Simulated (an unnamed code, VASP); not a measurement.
## Cross-check of EuPPt3 between VASP and the unnamed code

Aim: how closely do two programs agree when they are given the same cell, functional and k mesh? The cell is taken from a series of VASP runs on this material, whose earlier steps may have relaxed, scaled or displaced it; both programs get it as it stands.

Method: plane waves, with VASP 6.6.1 beside it; relaxation of cell and atoms at PBEsol, DFT+U, in the unnamed code.

### Step 1. Set-up

It takes space group P4/nmm (No. 129, tetragonal). The conventional cell has a = 5.706 Å, b = 5.706 Å, c = 5.297 Å, α = 90.00°, β = 90.00°, γ = 90.00°. Pt has 2 P at 2.34 Å nearest. Pt has 1 P at 2.20 Å and 4 Pt at 2.78 Å and 4 Eu at 2.95 Å nearest. Nearest to Eu lie 4 Pt at 2.95 Å and 4 P at 3.21 Å. Nearest to P lie 6 Pt at 2.20 to 3.09 Å and 4 Eu at 3.21 Å. Farther neighbours are not listed.

### Step 2. The unnamed code: relaxation of cell and atoms, PBEsol, DFT+U

The unnamed code runs on its default PAW (the set named soft_2) files.

The relaxed volume is the usual yardstick between codes: its relative difference is about their pressure difference at one cell divided by the bulk modulus.

Contents of input.yaml:

```yaml
crystal:
  lattice:
    - [5.7060990265, 0.0, 0.0]
    - [0.0, 5.7060990265, 0.0]
    - [0.0, 0.0, 5.2972832776]
  atoms:
    - { symbol: Pt, position: [0.75, 0.25, 0.5] }
    - { symbol: Pt, position: [0.75, 0.75, 0.5] }
    - { symbol: Pt, position: [0.25, 0.75, 0.5] }
    - { symbol: Pt, position: [0.25, 0.25, 0.5] }
    - { symbol: Pt, position: [0.5, 0.0, 0.8605007662] }
    - { symbol: Pt, position: [0.0, 0.5, 0.1394992338] }
    - { symbol: Eu, position: [0.5, 0.5, 0.0], spin: 7.0 }
    - { symbol: Eu, position: [0.0, 0.0, 0.0], spin: -7.0 }
    - { symbol: P, position: [0.5, 0.0, 0.2767311861] }
    - { symbol: P, position: [0.0, 0.5, 0.7232688139] }
hamiltonian:
  xc: pbesol
  pseudopotentials: { kind: paw }
  hubbard:
    sites:
      - { species: Pt, l: d, u_eff: 4.5 }
      - { species: Eu, l: f, u_eff: 8.0 }
magnetization:
  spin_polarized: true
kpoints:
  mp_grid: { grid: [4, 4, 4] }
scf:
  occupations: { method: fermi_dirac, width: 0.05 }
relax:
  f_tol: 0.01
  max_steps: 60
  cell: { stress_tol: 0.05 }
output:
  forces: true
  stress: true
```

Launch:

```
$ dft run input.yaml --threads 4 --pin off --max-ram 9216MiB --backend cpu --events-out ev --progress --plain --runs-dir out
```

Numbers of over 12 decimals in the logs are rounded to 6 here.

Output:

```text
Pt: projections on atomic orbitals take those of the free atom [Kr 4d10 4f14] 5s2 5p6 5d9 6s1, of charge +0.00 (hamiltonian.pseudopotentials.projection_atoms); the dataset's partial waves leave at most 9.1e-5 of an orbital's norm unspanned inside its sphere
Eu: projections on atomic orbitals take those of the free atom [Kr 4d10] 4f7 5s2 5p6 5d0 6s2, of charge +0.00 (hamiltonian.pseudopotentials.projection_atoms); the dataset's partial waves leave at most 1.0e-3 of an orbital's norm unspanned inside its sphere
P: projections on atomic orbitals take those of the free atom [Ne] 3s2 3p3, of charge +0.00 (hamiltonian.pseudopotentials.projection_atoms); the dataset's partial waves leave at most 1.0e-7 of an orbital's norm unspanned inside its sphere
Engine: dft, aarch64-unknown-linux-gnu
Pseudopotentials: kind: paw
Pseudopotential: Pt, paw, valence charge 18, recommended cutoff 420 eV (normal), Pt.paw
Pseudopotential: Eu, paw, valence charge 17, recommended cutoff 420 eV (normal), Eu.paw
Pseudopotential: P, paw, valence charge 5, recommended cutoff 420 eV (normal), P.paw
Functional definition: PBEsol
  exchange = pbesol_x
  correlation = pbesol_c
Crystal: 10 atoms, lattice volume = 172.477 Å³
Basis set: ecut = 420 eV, 3365 PW (Γ), exchange–correlation on 80×80×72 points (8 copies of the dense FFT grid, shifted against one another)
Bands: 100, of which v1, the nominal top of the filled ones, is band 76 counted from 1 (75 counted from 0)
Symmetry: 8 space group operations
Space group: P-4m2 (ITA 115), of the structure as read, at distance tolerance 5.6e-5 Å
Magnetic group: BNS 129.418 (UNI 1078), of the structure as read, at distance tolerance 5.6e-5 Å
k-points: 18 of 64 (time reversal used)
Non-local potential: Pt, projectors of the file, l = 0: 3, l = 1: 2, l = 2: 2, l = 3: 1
Non-local potential: Eu, projectors of the file, l = 0: 3, l = 1: 2, l = 2: 2, l = 3: 3
Non-local potential: P, projectors of the file, l = 0: 2, l = 1: 2, l = 2: 2
PAW form: soft (Blöchl's): semilocal exchange-correlation on the pseudo side does not see the compensation charge
PAW frozen core: Pt, regenerated for the run's functional, and the local potential with it (the file was generated under x = pbe(κ = 0.804, μ = 0.219515), c = pbe(β = 0.066725))
PAW frozen core: Eu, regenerated for the run's functional, and the local potential with it (the file was generated under x = pbe(κ = 0.804, μ = 0.219515), c = pbe(β = 0.066725))
PAW frozen core: P, regenerated for the run's functional, and the local potential with it (the file was generated under x = pbe(κ = 0.804, μ = 0.219515), c = pbe(β = 0.066725))
PAW one-centre angular grid: Pt, 590 points (default); XC on 64 Gauss nodes
PAW one-centre angular grid: Eu, 590 points (default); XC on 64 Gauss nodes
PAW one-centre angular grid: P, 110 points (default); XC on 64 Gauss nodes
Initial density: superposition of atomic densities (chi_scale 0.1, normalization cell)
Starting moments: Σ|m| = 14 μB on 2 of 10 sites
Starting magnetic order: antiferromagnet; an inversion exchanges its spin sublattices: spin-degenerate at every k-point
Initial wavefunctions: pseudopotential atomic-orbital guess
Functional: x = pbesol(κ = 0.804, μ = 0.123457), c = pbesol(β = 0.046)
SCF iter   1: F=—  HF=-93105.322669 eV  |F-HF|=—  |Δ(HF+E_count)|=         —  Δρ=4.54e-2 (↑4.54e-2 ↓4.54e-2)  dr2=1.12e1  dr2_m=1.21e0  M=0.000 μB ∫|m|=13.910 μB  β_m=0.30  ethr=3.10e-3  ⟨swp⟩=6.0  Hψ=13247  notcnv=0  defer=36
Mixer restart at iter 1: flushing history
preconditioner: auto → Resta (q_TF=auto, 2.671 Å⁻¹)  ε∞=6.6  [insulator: Δε(μ)=0.190 eV  Ē_g=11.905 eV  σ=0.050 eV  W_gap=0.71  n_scr=56 (ndim 8)  ℏωp=28.3 eV  f_vac=0.000  D(μ)=2.64/eV (n_scr^D=18)  ε∞_Penn≈6.6]
spin=Collinear: Resta preconditioning applied to the charge; magnetization (m = ρ↑ − ρ↓) channel mixes plain (no charge-response kernel on spin).
SCF iter   2: F=—  HF=-93105.790576 eV  |F-HF|=—  |Δ(HF+E_count)|=   4.68e-1  Δρ=2.65e-2 (↑2.65e-2 ↓2.65e-2)  dr2=2.67e0  dr2_m=5.00e-1  M=-0.000 μB ∫|m|=13.862 μB  β_m=0.45  ethr=3.10e-3  ⟨swp⟩=2.8  Hψ=5544  notcnv=0  defer=512
SCF iter   3: F=—  HF=-93107.475804 eV  |F-HF|=—  |Δ(HF+E_count)|=    1.69e0  Δρ=1.32e-2 (↑1.32e-2 ↓1.32e-2)  dr2=4.43e-1  dr2_m=1.46e-1  M=0.000 μB ∫|m|=13.988 μB  β_m=0.72  ethr=1.76e-3  ⟨swp⟩=2.7  Hψ=5937  notcnv=0  defer=554
SCF iter   4: F=—  HF=-93108.645812 eV  |F-HF|=—  |Δ(HF+E_count)|=    1.17e0  Δρ=3.25e-3 (↑3.25e-3 ↓3.25e-3)  dr2=7.32e-2  dr2_m=4.35e-3  M=0.000 μB ∫|m|=14.109 μB  β_m=0.81  ethr=2.92e-4  ⟨swp⟩=3.2  Hψ=6385  notcnv=0  defer=568
SCF iter   5: F=—  HF=-93108.745761 eV  |F-HF|=—  |Δ(HF+E_count)|=   9.99e-2  Δρ=1.27e-3 (↑1.27e-3 ↓1.27e-3)  dr2=1.55e-2  dr2_m=1.71e-4  M=-0.000 μB ∫|m|=14.145 μB  β_m=0.80  ethr=4.82e-5  ⟨swp⟩=2.3  Hψ=6254  notcnv=0  defer=582
SCF iter   6: F=—  HF=-93108.742122 eV  |F-HF|=—  |Δ(HF+E_count)|=   3.64e-3  Δρ=5.01e-4 (↑5.01e-4 ↓5.01e-4)  dr2=2.62e-3  dr2_m=2.37e-5  M=0.000 μB ∫|m|=14.136 μB  β_m=0.90  ethr=1.02e-5  ⟨swp⟩=2.0  Hψ=5540  notcnv=0  defer=582
[...]
SCF iter   4: F=—  HF=-93108.946414 eV  |F-HF|=—  |Δ(HF+E_count)|=    1.21e0  Δρ=3.71e-3 (↑3.71e-3 ↓3.70e-3)  dr2=1.11e-1  dr2_m=5.42e-3  M=0.000 μB ∫|m|=14.129 μB  β_m=0.85  ethr=3.15e-4  ⟨swp⟩=3.0  Hψ=6368  notcnv=0  defer=560
SCF iter   5: F=—  HF=-93109.029654 eV  |F-HF|=—  |Δ(HF+E_count)|=   8.32e-2  Δρ=1.39e-3 (↑1.39e-3 ↓1.39e-3)  dr2=2.83e-2  dr2_m=4.59e-5  M=-0.000 μB ∫|m|=14.160 μB  β_m=0.83  ethr=7.30e-5  ⟨swp⟩=2.3  Hψ=6087  notcnv=0  defer=568
SCF iter   6: F=—  HF=-93109.025226 eV  |F-HF|=—  |Δ(HF+E_count)|=   4.43e-3  Δρ=6.89e-4 (↑6.89e-4 ↓6.89e-4)  dr2=6.69e-3  dr2_m=8.00e-5  M=0.000 μB ∫|m|=14.146 μB  β_m=0.92  ethr=1.86e-5  ⟨swp⟩=2.2  Hψ=5628  notcnv=0  defer=562
SCF iter   7: F=—  HF=-93109.024377 eV  |F-HF|=—  |Δ(HF+E_count)|=   8.49e-4  Δρ=2.64e-4 (↑2.62e-4 ↓2.64e-4)  dr2=5.38e-4  dr2_m=4.51e-5  M=-0.000 μB ∫|m|=14.144 μB  β_m=0.92  ethr=4.40e-6  ⟨swp⟩=2.0  Hψ=5600  notcnv=0  defer=567
SCF iter   8: F=—  HF=-93109.024319 eV  |F-HF|=—  |Δ(HF+E_count)|=   5.82e-5  Δρ=5.35e-5 (↑5.35e-5 ↓5.31e-5)  dr2=2.78e-5  dr2_m=1.99e-7  M=0.000 μB ∫|m|=14.144 μB  β_m=0.96  ethr=3.54e-7  ⟨swp⟩=2.0  Hψ=5972  notcnv=0  defer=576
SCF iter   9: F=—  HF=-93109.024325 eV  |F-HF|=—  |Δ(HF+E_count)|=   6.14e-6  Δρ=1.86e-5 (↑1.76e-5 ↓1.86e-5)  dr2=3.42e-6  dr2_m=9.90e-9  M=-0.000 μB ∫|m|=14.144 μB  β_m=0.98  ethr=1.83e-8  ⟨swp⟩=2.1  Hψ=6069  notcnv=0  defer=576
SCF iter  10: F=—  HF=-93109.024325 eV  |F-HF|=—  |Δ(HF+E_count)|=   1.19e-7  Δρ=5.84e-6 (↑5.84e-6 ↓5.22e-6)  dr2=2.64e-7  dr2_m=1.07e-8  M=0.000 μB ∫|m|=14.144 μB  β_m=0.97  ethr=2.25e-9  ⟨swp⟩=2.1  Hψ=5469  notcnv=0  defer=576
SCF iter  11: F=—  HF=-93109.024325 eV  |F-HF|=—  |Δ(HF+E_count)|=   1.72e-8  Δρ=5.27e-6 (↑5.27e-6 ↓4.45e-6)  dr2=9.44e-8  dr2_m=1.70e-8  M=-0.000 μB ∫|m|=14.144 μB  β_m=0.78  ethr=6.58e-11  ⟨swp⟩=2.1  Hψ=11759  notcnv=0
SCF iter  12: F=-93109.024325 eV  HF=-93109.024325 eV  |F-HF|=4.51e-9  |Δ(HF+E_count)|=   4.89e-8  Δρ=1.21e-6 (↑1.21e-6 ↓1.15e-6)  dr2=1.24e-8  dr2_m=2.12e-10  M=0.000 μB ∫|m|=14.144 μB  ethr=6.21e-11  ⟨swp⟩=3.0  Hψ=7335  notcnv=0
SCF 1 converged in 12 iterations: F = -93109.024325 eV  dr2 = 1.24e-8
a single-point calculation of the run's input, under the relaxation's own `scf.mixing.negative_modes` where the relaxation goes by `scf.lower_state_search: light` itself or types `scf.max_iter`, was made at the relaxed geometry, from the atoms, in 12 SCF iterations in all. It converged +0.0 meV from the relaxation's final energy, with moments (0.00, 0.00, 0.00, 0.00, 0.00, 0.00, 6.86, -6.86, 0.00, 0.00 Bohr magnetons, atom by atom), which does not count as lower, and the relaxation's result stands. No further magnetic order was relaxed to its end, and one can end lower (see `relax.adjacent_minimum`).
SCF converged after 8 iterations
Magnetization: -0.0000 μB (76.0000 up, 76.0000 down)
Absolute magnetization: 14.1432 μB (∫|ρ↑−ρ↓|, with the PAW one-centre terms)
Spin contamination: 7.0163 ħ² per cell (⟨S²⟩ above its minimum at these occupations)
Per-site moments (μB) at R_I (Å): [(7.37337876690514e-10, 0.980431), (7.373378762400279e-10, 0.980431), (7.373378766905009e-10, 0.980431), (7.373378771409962e-10, 0.980431), (6.40123025246547e-10, 0.928431), (6.401240449726648e-10, 0.928431), (6.863217, 1.238658), (-6.863217, 1.238658), (-4.801203652880401e-10, 0.928431), (-4.801209551036581e-10, 0.928431)]
Free energy (F): -93109.024325 eV
Harris-Foulkes:  -93109.024325 eV  (|F-HF|=2.91e-11)
Internal energy: -93109.008911 eV  (E = F + TS)
E sigma→0 (E₀):  -93109.016618 eV
Entropy (-TS):   -0.015414 eV (-1.541 meV/atom)
Fermi energy:    16.671729 eV
--- Per-component energies (eV) ---
  E_band       = -1199.162724
  E_kinetic    = 4707.257954
  E_local      = -15128.555664  (includes V_loc(G=0)·N_el)
  E_nonlocal   = 2259.270312
  E_hartree    = 5852.298106
  E_xc         = -2042.912150
  E_vxc        = -2349.809492  (∫ρ·V_xc dr)
  E_hubbard    = 10.261604  (on-site DFT+U / exact-exchange correction)
  E_vhub       = -159.304556  (the Hubbard potential's part of the band-sum identity)
  E_paw        = -69596.723411  (= ΣΔE_a)
  E_vpaw       = -2232.618795  (= ΣTr[D̂ρ^β])
  E_aug_tail   = 0.001195  (compensation charges beyond the density's cutoff)
  E_ewald      = -19172.894600
  E_core_change = 2.987741  (= ΣΔE_core)
  E_smearing   = -0.015414  (= −TS)
  E_closure    = 0.000000  (closes the sum)
  Σ components = -93109.024325   (vs F -93109.024325, Δ=0.00e0)
--- Forces (eV/Å), atoms counted from 1 ---
  atom   1  Pt    -0.00000007     0.00000007     0.00000000
  atom   2  Pt    -0.00000007    -0.00000007    -0.00000000
  atom   3  Pt     0.00000007    -0.00000007    -0.00000000
  atom   4  Pt     0.00000007     0.00000007    -0.00000000
  atom   5  Pt    -0.00000000     0.00000000     0.00032406
  atom   6  Pt     0.00000000    -0.00000000    -0.00032406
  atom   7  Eu     0.00000000     0.00000000     0.00000000
  atom   8  Eu     0.00000000     0.00000000    -0.00000000
  atom   9  P     -0.00000000    -0.00000000    -0.00390050
  atom  10  P      0.00000000     0.00000000     0.00390050
  max |Σ_I F_I| component: 6.70e-18 eV/Å
--- Stress (GPa, compression-positive) ---
        0.004236      -0.000000      -0.000000
       -0.000000       0.004236       0.000000
       -0.000000       0.000000      -0.003754
  P = ⅓ Tr σ = 0.0016 GPa (0.016 kbar)
--- Relaxed structure (6 steps of the walk, 6 accepted, 1 SCFs on fresh bases) ---
  F+E_penalty+E_count = -93109.02432505 eV   max|allowed force component| = 3.901e-3 eV/Å   (the final SCF, on the basis selected at the relaxed cell)
  cell:  # Å, volume = 182.5603 Å³
    - [5.817917, 0, 0]
    - [0, 5.817917, 0.0]
    - [0, 0.0, 5.393508]
  atoms:
    - { symbol: Pt, position: [0.750000, 0.250000, 0.500000] }
    - { symbol: Pt, position: [0.750000, 0.750000, 0.500000] }
    - { symbol: Pt, position: [0.250000, 0.750000, 0.500000] }
    - { symbol: Pt, position: [0.250000, 0.250000, 0.500000] }
    - { symbol: Pt, position: [0.5, 0, 0.861898] }
    - { symbol: Pt, position: [0, 0.5, 0.138102] }
    - { symbol: Eu, position: [0.5, 0.5, 2.619793407405231e-19] }
    - { symbol: Eu, position: [0, 0, 2.6197934074052314e-19] }
    - { symbol: P, position: [0.5, 0, 0.279204] }
    - { symbol: P, position: [0, 0.5, 0.720796] }
```

Run time: 3 min. Hardware: 4 threads of Arm Neoverse V1, shared host; peak memory 1.1 GiB; 12 min of CPU time.

(Part 1 of 2 ends here.)

[Lines on the potential files, build, host, timing and source positions are cut from VASP's logs without a mark.]

[Logs are printed without paths, hosts, clocks, repeated set-up lines and the standing remarks that a program may print on its own settings, such as how far it seeks lower states.]

[Hosts, paths, dates, database ids (printed as entryN), source tags and the programs' standing remarks are cut or masked in the printed files.]
